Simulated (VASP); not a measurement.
VASP runs on RbBr (space group Fm-3m) share one base input (PBE GGA, plane waves, VASP's PBE PAW potentials (set 64)) and change the settings named in each case.

**POSCAR**
```
RbBr
1
    0.0000000000     3.4524940000     3.4524940000
    3.4524940000     0.0000000000     3.4524940000
    3.4524940000     3.4524940000     0.0000000000
Rb Br
1 1
Direct
  0.0000000000   0.0000000000   0.0000000000
  0.5000000000   0.5000000000   0.5000000000
```

**KPOINTS**
```
K-points
0
G
  7 7 7
0 0 0
```

**INCAR**
```
SIGMA  =  0.01   # width (eV)
EDIFF  =  1E-6   # SCF stop (eV)
LCHARG  =  F
GGA  =  PE   # PBE
SYSTEM  =  RbBr
PREC  =  Accurate
LMAXMIX  =  4   # l cut-off of mixed one-centre charges
ISIF  =  2   # forces and stress, cell fixed
ISMEAR  =  0
NELM  =  100   # most electronic steps
ALGO  =  Normal   # blocked Davidson
LWAVE  =  F
ENCUT  =  300
LASPH  =  T
LREAL  =  F   # projection in real space or not
```

POTCAR, in this order: Rb_sv Br (PBE.64 set). Program: vasp_std.

```json
[
 {"change": "base run", "E(σ→0) (eV/atom)": "-3.0535", "pressure (GPa)": "0.63"},
 {"change": "GGA = PS", "E(σ→0) (eV/atom)": "[?]", "pressure (GPa)": "[?]"},
 {"change": "GGA_COMPAT = .FALSE., LNONCOLLINEAR = .TRUE., LSORBIT = .TRUE., MAGMOM = 0.0 0.0 0.0 0.0 0.0 0.0, program vasp_ncl", "E(σ→0) (eV/atom)": "-3.0792", "pressure (GPa)": "0.63"},
 {"change": "KPOINTS 4×4×4 Γ-centred mesh", "E(σ→0) (eV/atom)": "-3.0534", "pressure (GPa)": "0.63"}
]
```

Question: Some entries are withheld; supply them.

Answer: 
- GGA = PS, E(σ→0) (eV/atom): -3.1770
- GGA = PS, pressure (GPa): -0.35

Energies of different potentials or functionals have different zeros.

The structure comes from a computed database's RbBr entry; how it stands against other phases isn't given here. The cell was not relaxed at this level, its lattice was scaled by up to 2.5 %.
